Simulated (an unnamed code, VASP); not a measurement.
**Cross-check of GaSb between VASP and the unnamed code**

Aim: how closely do two programs agree when they are given the same cell, functional and k mesh? The cell is generated by rule, not measured, and may not be a known phase. The cell is taken from a series of runs on this material, whose earlier steps may have relaxed, scaled, displaced or heated it; both programs get it as it stands.

Program: the unnamed code. Level of theory: plane waves, with VASP 6.6.1 beside it; LDA. Results are calculated unless marked as measured.

The structure was built from a prototype and need not be the compound's stable phase.

## (1) Set-up

The structure is cubic, space group Fm-3m (No. 225). The conventional cell has a = 5.645 Å, b = 5.645 Å, c = 5.645 Å, α = 90.00°, β = 90.00°, γ = 90.00°. Nearest to Ga lie 6 Sb at 2.82 Å. Nearest to Sb lie 6 Ga at 2.82 Å. Farther neighbours are not listed.

## (2) VASP: zone-centre phonons, LDA

Second derivatives magnify differences that forces hide, and they need a tight electronic threshold.

Lines of VASP's logs that name or quote its potential files are left out.

Contents of INCAR:

```
SYSTEM = GaSb
PREC = Accurate
ENCUT = 500
EDIFF = 1E-08
NELM = 120
ISMEAR = 1
SIGMA = 0.15
LREAL = .FALSE.
ALGO = Normal
GGA = PW92
NBANDS = 15
LORBIT = 11
LWAVE = .FALSE.
LCHARG = .FALSE.
ISIF = 2
IBRION = 8
LASPH = .TRUE.
GGA_COMPAT = .FALSE.
KPAR = 2
```

Contents of POSCAR:

```
GaSb
1.0
    0.0000000000      2.8225905419      2.8225905419
    2.8225905419      0.0000000000      2.8225905419
    2.8225905419      2.8225905419      0.0000000000
Ga Sb
1 1
Direct
    0.0000000000      0.0000000000      0.0000000000
    0.5000000000      0.5000000000      0.5000000000
```

Contents of KPOINTS:

```
Automatic mesh
0
Gamma
12 12 12
0 0 0
```

PAW data sets: Ga_d and Sb (LDA family, release 64).

Command:

```console
$ mpirun -np 2 vasp_std
```

Numbers of over 12 decimals in the logs are rounded to 6 here.

Output:

```text
[banner, memory and clock lines left out]
running    2 mpi-ranks, on    1 nodes
 distrk:  each k-point on    1 cores,    2 groups
 distr:  one band on    1 cores,    1 groups

 POSCAR found type information on POSCAR GaSb
 POSCAR found :  2 types and       2 ions
|                                                                             |
|               ----> ADVICE to this user running VASP <----                  |
|                                                                             |
|     You enforced a specific xc type in the INCAR file but a different       |
|     [... a line on the potential file left out ...]
|     I HOPE YOU KNOW WHAT YOU ARE DOING!                                     |
|                                                                             |

 LDA part: xc-table for (Slater(with rela. corr.)+PW92), standard interpolation
 POSCAR, INCAR and KPOINTS ok, starting setup
 FFT: planning ... GRIDC
 FFT: planning ... GRID_SOFT
 FFT: planning ... GRID
 WAVECAR not read
 entering main loop
       N       E                     dE             d eps       ncg     rms          rms(c)
DAV:   1     0.786854006186E+02    0.78685E+02   -0.85025E+03  2192   0.156E+03
DAV:   2    -0.256997913216E+01   -0.81255E+02   -0.78645E+02  2489   0.309E+02
DAV:   3    -0.829649895683E+01   -0.57265E+01   -0.57059E+01  2629   0.653E+01
DAV:   4    -0.839165180926E+01   -0.95153E-01   -0.95123E-01  2582   0.939E+00
DAV:   5    -0.839389555532E+01   -0.22437E-02   -0.22436E-02  2764   0.131E+00    0.278E+00
DAV:   6    -0.836460954193E+01    0.29286E-01   -0.53692E-02  2825   0.432E+00    0.155E+00
DAV:   7    -0.835777380821E+01    0.68357E-02   -0.83666E-03  3392   0.123E+00    0.338E-01
DAV:   8    -0.835712864606E+01    0.64516E-03   -0.13337E-03  2835   0.567E-01    0.396E-02
DAV:   9    -0.835713444969E+01   -0.58036E-05   -0.67983E-05  2841   0.112E-01    0.122E-02
DAV:  10    -0.835713401945E+01    0.43024E-06   -0.79490E-06  2819   0.427E-02    0.234E-03
DAV:  11    -0.835713406349E+01   -0.44038E-07   -0.41987E-07  2655   0.550E-03    0.171E-03
DAV:  12    -0.835713405955E+01    0.39399E-08   -0.31564E-08  2804   0.188E-03
   1 F= -.83571341E+01 E0= -.83571622E+01  d E =0.843720E-04
 Linear response reoptimize wavefunctions to high precision
DAV:   1    -0.835713405895E+01    0.59481E-09   -0.21413E-09  2295   0.327E-04
DAV:   2    -0.835713405895E+01    0.90949E-12   -0.14241E-10  1703   0.110E-04
 Linear response DOF=           2
 Linear response progress:
  Degree of freedom:   1/  2
       N       E                     dE             d eps       ncg     rms          rms(c)
RMM:   1    -0.166551322866E+00   -0.16655E+00    0.89769E-02  6014   0.807E+00
RMM:   2    -0.166429736681E+00    0.12159E-03   -0.20282E-02  8770   0.113E+00    0.332E-02
RMM:   3    -0.166609957521E+00   -0.18022E-03   -0.27854E-03  9170   0.361E-01    0.224E-02
RMM:   4    -0.166627007717E+00   -0.17050E-04   -0.40257E-04  9546   0.121E-01    0.358E-03
RMM:   5    -0.166617707208E+00    0.93005E-05   -0.51313E-05  9708   0.410E-02    0.179E-03
RMM:   6    -0.166617790276E+00   -0.83068E-07   -0.60997E-06  9870   0.140E-02    0.706E-04
RMM:   7    -0.166619882458E+00   -0.20922E-05   -0.10439E-06  9767   0.544E-03    0.237E-04
RMM:   8    -0.166620066839E+00   -0.18438E-06   -0.18083E-07 10035   0.222E-03    0.125E-04
RMM:   9    -0.166620149764E+00   -0.82925E-07   -0.43011E-08  9806   0.968E-04    0.948E-06
RMM:  10    -0.166620055035E+00    0.94729E-07   -0.10400E-08 10089   0.456E-04    0.859E-06
RMM:  11    -0.166619987376E+00    0.67659E-07   -0.38269E-09  9874   0.247E-04    0.334E-06
RMM:  12    -0.166619981947E+00    0.54296E-08   -0.25059E-09  9956   0.163E-04    0.103E-06
 first order change of Fermi-energy  -0.45083E-03
 force on displaced ion       1 direction 1 :  -2.449   0.000   0.000
 Linear response progress:
  Degree of freedom:   2/  2
       N       E                     dE             d eps       ncg     rms          rms(c)
RMM:   1    -0.268115723719E-01   -0.26812E-01    0.67231E-04  9492   0.110E+00
RMM:   2    -0.244371874303E-01    0.23744E-02   -0.26022E-03  9130   0.270E-01    0.428E-02
RMM:   3    -0.244867182574E-01   -0.49531E-04   -0.15243E-04  9618   0.769E-02    0.233E-02
RMM:   4    -0.245378260093E-01   -0.51108E-04   -0.23089E-05  9381   0.330E-02    0.564E-03
RMM:   5    -0.245510935595E-01   -0.13268E-04   -0.23645E-06  9589   0.956E-03    0.162E-03
RMM:   6    -0.245505238084E-01    0.56975E-06   -0.48761E-07  9646   0.375E-03    0.704E-04
RMM:   7    -0.245493630412E-01    0.11608E-05   -0.10742E-07  9583   0.121E-03    0.249E-04
RMM:   8    -0.245499587829E-01   -0.59574E-06   -0.78377E-08  9199   0.483E-04    0.444E-05
RMM:   9    -0.245498540882E-01    0.10469E-06   -0.67671E-08  9919   0.152E-04    0.216E-05
RMM:  10    -0.245497580142E-01    0.96074E-07   -0.54971E-08  9298   0.735E-05    0.184E-06
RMM:  11    -0.245497590493E-01   -0.10351E-08   -0.64484E-08 10058   0.442E-05    0.332E-06
 first order change of Fermi-energy   0.89097E-03
 force on displaced ion       2 direction 1 :  -2.460   0.000   0.000
 Linear response finished
```

Parts of OUTCAR (step 2):

```text
ion  position               nearest neighbor table
   1  0.000  0.000  0.000-   2 2.82   2 2.82   2 2.82   2 2.82   2 2.82   2 2.82
   2  0.500  0.500  0.500-   1 2.82   1 2.82   1 2.82   1 2.82   1 2.82   1 2.82

  LATTYP: Found a face centered cubic cell.
 ALAT       =     5.6451810838

 Subroutine GETGRP returns: Found 48 space group operations
 (whereof 48 operations were pure point group operations)

The static configuration has the point symmetry O_h .

 Found     72 irreducible k-points:

   k-points           NKPTS =     72   k-points in BZ     NKDIM =     72   number of bands    NBANDS=     15

   dimension x,y,z NGX =    30 NGY =   30 NGZ =   30
   dimension x,y,z NGXF=    60 NGYF=   60 NGZF=   60

   ENCUT  =  500.0 eV  36.75 Ry    6.06 a.u.   7.28  7.28  7.28*2*pi/ulx,y,z

   NELECT =      18.0000    total number of electrons

 k-points in reciprocal lattice and weights: Automatic mesh
   0.00000000  0.00000000  0.00000000       0.001
   0.08333333  0.00000000  0.00000000       0.005
   0.16666667  0.00000000  0.00000000       0.005
   0.25000000  0.00000000  0.00000000       0.005
   0.33333333  0.00000000  0.00000000       0.005
   0.41666667  0.00000000  0.00000000       0.005
   0.50000000  0.00000000  0.00000000       0.002
   0.08333333  0.08333333  0.00000000       0.003
   0.16666667  0.08333333  0.00000000       0.014
[...]
-0.33333333  0.50000000  0.16666667       0.007
  -0.25000000  0.50000000  0.25000000       0.003

 average (electrostatic) potential at core
       1 -64.4015       2 -86.4135

  Total        0.0563558      0.0563558      0.0563558      0.0000000      0.0000000     -0.0000000
  in kB        2.0075923      2.0075923      2.0075923      0.0000000      0.0000000     -0.0000000
  external PRESSURE =       2.0075923 kB  Pullay stress =       0.0000000 kB

  energy-cutoff  :      500.00
  volume of cell :       44.98
      direct lattice vectors                 reciprocal lattice vectors
     0.000000000  2.822590542  2.822590542    -0.177142236  0.177142236  0.177142236
     2.822590542  0.000000000  2.822590542     0.177142236 -0.177142236  0.177142236
     2.822590542  2.822590542  0.000000000     0.177142236  0.177142236 -0.177142236

 POSITION                                       TOTAL-FORCE (eV/Angst)
 -----------------------------------------------------------------------------------
      0.00000      0.00000      0.00000        -0.000000      0.000000      0.000000
      2.82259      2.82259      2.82259         0.000000      0.000000     -0.000000
 -----------------------------------------------------------------------------------
    total drift:                               -0.000000      0.000000      0.000000

 Eigenvectors and eigenvalues of the dynamical matrix
 ----------------------------------------------------

   1 f  =    3.677307 THz    23.105199 2PiTHz  122.661746 cm-1    15.208111 meV
             X         Y         Z           dx          dy          dz
      0.000000  0.000000  0.000000     0.000000    0.796772    0.000000
      2.822591  2.822591  2.822591     0.000000   -0.604280    0.000000

   2 f  =    3.677307 THz    23.105199 2PiTHz  122.661746 cm-1    15.208111 meV
             X         Y         Z           dx          dy          dz
      0.000000  0.000000  0.000000     0.796772    0.000000    0.000000
      2.822591  2.822591  2.822591    -0.604280    0.000000    0.000000

   3 f  =    3.677307 THz    23.105199 2PiTHz  122.661746 cm-1    15.208111 meV
             X         Y         Z           dx          dy          dz
      0.000000  0.000000  0.000000     0.000000    0.000000    0.796772
      2.822591  2.822591  2.822591     0.000000    0.000000   -0.604280

   4 f/i=    0.003875 THz     0.024345 2PiTHz    0.129246 cm-1     0.016024 meV
             X         Y         Z           dx          dy          dz
      0.000000  0.000000  0.000000    -0.604280    0.000000    0.000000
      2.822591  2.822591  2.822591    -0.796772    0.000000    0.000000

   5 f/i=    0.003875 THz     0.024345 2PiTHz    0.129246 cm-1     0.016024 meV
             X         Y         Z           dx          dy          dz
      0.000000  0.000000  0.000000     0.000000   -0.604280    0.000000
      2.822591  2.822591  2.822591     0.000000   -0.796772    0.000000

   6 f/i=    0.003875 THz     0.024345 2PiTHz    0.129246 cm-1     0.016024 meV
             X         Y         Z           dx          dy          dz
      0.000000  0.000000  0.000000     0.000000    0.000000   -0.604280
      2.822591  2.822591  2.822591     0.000000    0.000000   -0.796772

 ELASTIC MODULI CONTR FROM IONIC RELAXATION (kBar)
 Direction    XX          YY          ZZ          XY          YZ          ZX
 --------------------------------------------------------------------------------
 XX           0.0000      0.0000      0.0000      0.0000      0.0000      0.0000
 YY           0.0000      0.0000      0.0000      0.0000      0.0000      0.0000
 ZZ           0.0000      0.0000      0.0000      0.0000      0.0000      0.0000
 XY           0.0000      0.0000      0.0000      0.0000      0.0000      0.0000
 YZ           0.0000      0.0000      0.0000      0.0000      0.0000      0.0000
 ZX           0.0000      0.0000      0.0000      0.0000      0.0000      0.0000
 --------------------------------------------------------------------------------
```

Energies printed during the response cycles are not total energies of the cell.

(Part 1 of 2 ends here.)

[Lines on the potential files, build, host, timing and source positions are cut from VASP's logs without a mark.]

[Logs are printed without paths, hosts, clocks, repeated set-up lines and the standing remarks that a program may print on its own settings, such as how far it seeks lower states.]

[Hosts, paths, dates, database ids (printed as entryN), source tags and the programs' standing remarks are cut or masked in the printed files.]

[VASP runs that did not converge can be left out without a line of their own.]
